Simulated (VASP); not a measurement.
VASP inputs for LaP (strained zincblende)

INCAR

```
ENCUT = 520
METAGGA = R2SCAN
EDIFF = 1E-7
NBANDS = 15
LREAL = .FALSE.
LASPH = .TRUE.
LWAVE = .FALSE.
NSW = 0
IBRION = -1
ALGO = Normal
NELM = 120
SIGMA = 0.01
PREC = Accurate
ISMEAR = 0
ISIF = 2
LCHARG = .FALSE.
```

KPOINTS

```
KPOINTS created by Atomic Simulation Environment
0
Gamma
6 6 6
0 0 0
```

KPOINTS_OPT

```
special points
8
Reciprocal
0.0000000000 0.0000000000 0.0000000000 1
-0.5000000000 -0.5000000000 0.0000000000 1
-0.3750000000 -0.3750000000 0.2500000000 1
-0.3750000000 0.0000000000 0.3750000000 1
0.0000000000 0.0000000000 0.5000000000 1
-0.5000000000 -0.2500000000 0.2500000000 1
0.2447920000 -0.5000000000 -0.2447920000 1
0.2343750000 -0.5000000000 -0.2343750000 1
```

POSCAR

```
La P
 1.0000000000000000
    -0.1650037896000000    3.2508974642999999    3.2508974642999999
     3.2508974642999999   -0.1650037896000000    3.2508974642999999
     3.2508974642999999    3.2508974642999999   -0.1650037896000000
 La  P
   1   1
Cartesian
 -0.0341536157790361 -0.0341536157790361 -0.0341536157790361
  1.6183514005290356  1.6183514005290354  1.6183514005290354
```

VASP ran with the recommended PBE PAW datasets (16 valence electrons in the cell).

What does this run give?

gap between bands v and c 1.72 eV; least direct gap 1.73 eV; pressure -1.0 GPa.

Band v is the last that the valence electrons fill when counted band by band, and c is the next. Levels in eV from the top of v:

```csv
point,v−1,v,c,c+1
Γ,-1.31,-1.01,2.13,3.27
X,-0.07,-0.04,1.87,3.00
K,-0.48,-0.17,1.74,3.03
L,-0.80,-0.75,2.80,3.00
W,-0.95,0.00,1.73,2.87
```

Cost: the r2SCAN single point behind this (2 atoms in its input) took 3.3 min of wall time on one MPI rank of Intel Xeon Platinum 8488C. Command: `mpirun -np 1 vasp_std`. The host was shared with other jobs.
